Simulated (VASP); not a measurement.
All values below come from r2SCAN+rVV10, VASP's PBE PAW potentials (set 64) (plane waves; VASP).

A VASP calculation is set up with these files.

### INCAR
```
# general
SYSTEM  =Na2S
PREC    =Accurate
ENCUT   =520
LREAL   =.FALSE.
LASPH   =.TRUE.

# electronic loop
EDIFF   =1E-7
NELM    =100
ALGO    =Normal
LMIXTAU =.TRUE.

# smearing
ISMEAR  =0
SIGMA   =0.05

# functional
METAGGA =R2SCAN
LUSE_VDW=.TRUE.
BPARAM  =11.95
CPARAM  =0.0093

# ions
ISIF    =2

# output
LWAVE   =.FALSE.
LCHARG  =.FALSE.
```

### POSCAR
```
Na2S
1
    0.0000000000     3.2755673511     3.2755673511
    3.2755673511     0.0000000000     3.2755673511
    3.2755673511     3.2755673511     0.0000000000
Na S
2 1
Direct
  0.2500000000   0.2500000000   0.2500000000
  0.7500000000   0.7500000000   0.7500000000
  0.0000000000   0.0000000000   0.0000000000
```

File KPOINTS:
```
kpoints
0
gamma
 6 6 6
0 0 0
```

POTCAR, in this order: Na_pv S (PBE.64 set). Program: vasp_std.

Output of the run:

**OUTCAR**
```
 ion  position               nearest neighbor table
   1  0.250  0.250  0.250-
   2  0.750  0.750  0.750-
   3  0.000  0.000  0.000-
  LATTYP: Found a face centered cubic cell.
 ALAT       =     6.5511347022
 Subroutine PRICEL returns:
 Original cell was already a primitive cell.
 Subroutine GETGRP returns: Found 48 space group operations
The static configuration has the point symmetry O_h .
The dynamic configuration has the point symmetry O_h .
 Subroutine INISYM returns: Found 48 space group operations
 Subroutine IBZKPT returns following result:
 Found     16 irreducible k-points:

 Following reciprocal coordinates:
            Coordinates               Weight
  0.000000  0.000000  0.000000      1.000000
  0.166667  0.000000  0.000000      8.000000
  0.333333  0.000000  0.000000      8.000000
  0.500000  0.000000  0.000000      4.000000
  0.166667  0.166667  0.000000      6.000000
  0.333333  0.166667  0.000000     24.000000
  0.500000  0.166667  0.000000     24.000000
 -0.333333  0.166667  0.000000     24.000000
 -0.166667  0.166667  0.000000     12.000000
  0.333333  0.333333  0.000000      6.000000
  0.500000  0.333333  0.000000     24.000000
 -0.333333  0.333333  0.000000     12.000000
  0.500000  0.500000  0.000000      3.000000
  0.500000  0.333333  0.166667     24.000000
 -0.333333  0.333333  0.166667     24.000000
 -0.333333  0.500000  0.166667     12.000000
   k-points           NKPTS =     16   k-points in BZ     NKDIM =     16   number of bands    NBANDS=     14
   number of dos      NEDOS =    301   number of ions     NIONS =      3
   total plane-waves  NPLWV =  46656
   dimension x,y,z NGX =    36 NGY =   36 NGZ =   36
   dimension x,y,z NGXF=    72 NGYF=   72 NGZF=   72
   ions per type =               2   1
   PREC   = accura    normal or accurate (medium, high low for compatibility)
...
```

### OSZICAR
```
       N       E                     dE             d eps       ncg     rms          rms(c)
DAV:   1     0.145242026625E+03    0.14524E+03   -0.10828E+04   448   0.154E+03
DAV:   2    -0.840694147891E+01   -0.15365E+03   -0.15018E+03   472   0.392E+02
DAV:   3    -0.207853682660E+02   -0.12378E+02   -0.12330E+02   602   0.105E+02
DAV:   4    -0.209964553658E+02   -0.21109E+00   -0.21093E+00   520   0.151E+01
DAV:   5    -0.210008714680E+02   -0.44161E-02   -0.44159E-02   602   0.219E+00    0.372E+00
DAV:   6    -0.183224060727E+02    0.26785E+01   -0.21155E+00   490   0.138E+01    0.391E+00
DAV:   7    -0.178544788036E+02    0.46793E+00   -0.29538E-01   454   0.766E+00    0.195E+00
DAV:   8    -0.190142522827E+02   -0.11598E+01   -0.85238E-01   448   0.604E+00    0.105E+00
DAV:   9    -0.182261109363E+02    0.78814E+00   -0.35536E-01   448   0.620E+00    0.640E-01
DAV:  10    -0.180585257851E+02    0.16759E+00   -0.21215E-01   448   0.643E+00    0.241E-01
DAV:  11    -0.182069491221E+02   -0.14842E+00   -0.16841E-01   448   0.545E+00    0.289E-01
DAV:  12    -0.182203046860E+02   -0.13356E-01   -0.52359E-03   520   0.980E-01    0.237E-01
DAV:  13    -0.182425014465E+02   -0.22197E-01   -0.53990E-02   448   0.273E+00    0.248E-01
DAV:  14    -0.182413002786E+02    0.12012E-02   -0.11177E-03   568   0.331E-01    0.318E-01
DAV:  15    -0.182386341337E+02    0.26661E-02   -0.24482E-04   448   0.181E-01    0.336E-01
DAV:  16    -0.182471069287E+02   -0.84728E-02   -0.13086E-02   448   0.142E+00    0.688E-02
DAV:  17    -0.182514705340E+02   -0.43636E-02   -0.23957E-03   448   0.603E-01    0.125E-01
DAV:  18    -0.182515994956E+02   -0.12896E-03   -0.28103E-04   448   0.211E-01    0.231E-01
DAV:  19    -0.182516817470E+02   -0.82251E-04   -0.54760E-04   448   0.295E-01    0.213E-01
DAV:  20    -0.182520812805E+02   -0.39953E-03   -0.19395E-04   448   0.160E-01    0.110E-01
DAV:  21    -0.182520656777E+02    0.15603E-04   -0.34778E-05   448   0.538E-02    0.784E-02
DAV:  22    -0.182520340647E+02    0.31613E-04   -0.10486E-05   448   0.343E-02    0.605E-02
DAV:  23    -0.182520312986E+02    0.27661E-05   -0.26372E-05   448   0.545E-02    0.197E-02
DAV:  24    -0.182520389038E+02   -0.76051E-05   -0.95719E-06   484   0.231E-02    0.444E-03
DAV:  25    -0.182520376387E+02    0.12651E-05   -0.11384E-06   514   0.987E-03    0.873E-03
DAV:  26    -0.182520301417E+02    0.74970E-05   -0.23539E-07   448   0.495E-03    0.446E-03
DAV:  27    -0.182520270223E+02    0.31194E-05   -0.12668E-07   344   0.499E-03    0.154E-03
DAV:  28    -0.182520268038E+02    0.21846E-06   -0.37821E-08   338   0.291E-03    0.265E-04
DAV:  29    -0.182520278732E+02   -0.10693E-05   -0.11529E-08   260   0.191E-03    0.340E-04
DAV:  30    -0.182520278488E+02    0.24361E-07   -0.25529E-09   254   0.929E-04
   1 F= -.18252028E+02 E0= -.18252028E+02  d E =-.107101E-10
```

File OUTCAR:
```
------------------------ aborting loop because EDIFF is reached ----------------------------------------
  FORCE on cell =-STRESS in cart. coord.  units (eV):
  Direction    XX          YY          ZZ          XY          YZ          ZX
  --------------------------------------------------------------------------------------
  Total       -0.4654295     -0.4654295     -0.4654295      0.0000000     -0.0000000      0.0000000
  in kB      -10.6090109    -10.6090109    -10.6090109      0.0000000     -0.0000000      0.0000000
  external PRESSURE =     -10.6090109 kB  Pullay stress =       0.0000000 kB
  volume of cell :       70.29
      direct lattice vectors                 reciprocal lattice vectors
     0.000000000  3.275567351  3.275567351    -0.152645312  0.152645312  0.152645312
     3.275567351  0.000000000  3.275567351     0.152645312 -0.152645312  0.152645312
     3.275567351  3.275567351  0.000000000     0.152645312  0.152645312 -0.152645312
 POSITION                                       TOTAL-FORCE (eV/Angst)
 -----------------------------------------------------------------------------------
      1.63778      1.63778      1.63778        -0.000000     -0.000000     -0.000000
      4.91335      4.91335      4.91335         0.000000      0.000000      0.000000
      0.00000      0.00000      0.00000        -0.000000     -0.000000     -0.000000
 -----------------------------------------------------------------------------------
    total drift:                                0.000000      0.000000      0.000000
  FREE ENERGIE OF THE ION-ELECTRON SYSTEM (eV)
  ---------------------------------------------------
  free  energy   TOTEN  =       -18.2520278488 eV

  energy  without entropy=      -18.2520278488  energy(sigma->0) =      -18.25202785
```
(Selected blocks of OUTCAR.)

File OUTCAR:
```
 val. band max:       -0.1675144239   @ k =   0.0000   0.0000   0.0000

 cond. band min:       2.8030906981   @ k =   0.0000   0.0000   0.0000


 Fermi energy:         0.0412442133

 k-point     1 :       0.0000    0.0000    0.0000
  band No.  band energies     occupation
      1     -23.1792      2.00000
      2     -23.1789      2.00000
      3     -23.1789      2.00000
      4     -23.1298      2.00000
      5     -23.1294      2.00000
      6     -23.1294      2.00000
      7     -10.7224      2.00000
      8      -0.1675      2.00000
      9      -0.1675      2.00000
     10      -0.1675      2.00000
     11       2.8031      0.00000
     12       8.2018      0.00000
     13       8.2018      0.00000
     14       8.2023      0.00000

 k-point     2 :       0.1667    0.0000    0.0000
  band No.  band energies     occupation
      1     -23.1769      2.00000
      2     -23.1761      2.00000
      3     -23.1758      2.00000
      4     -23.1346      2.00000
      5     -23.1333      2.00000
      6     -23.1330      2.00000
      7     -10.6634      2.00000
      8      -0.7201      2.00000
      9      -0.2000      2.00000
     10      -0.2000      2.00000
     11       3.5483      0.00000
     12       7.8421      0.00000
     13       8.2575      0.00000
     14       8.2579      0.00000

 k-point     3 :       0.3333    0.0000    0.0000
  band No.  band energies     occupation
      1     -23.1709      2.00000
      2     -23.1675      2.00000
      3     -23.1672      2.00000
      4     -23.1467      2.00000
      5     -23.1427      2.00000
      6     -23.1424      2.00000
      7     -10.5415      2.00000
      8      -1.4793      2.00000
      9      -0.2624      2.00000
     10      -0.2624      2.00000
     11       4.7098      0.00000
     12       7.1063      0.00000
     13       7.7017      0.00000
     14       7.7019      0.00000

 k-point     4 :       0.5000    0.0000    0.0000
  band No.  band energies     occupation
...
```

The compound is Na2S in the antifluorite structure. This cell is one point of a volume scan, at 1.03 of the reference volume.
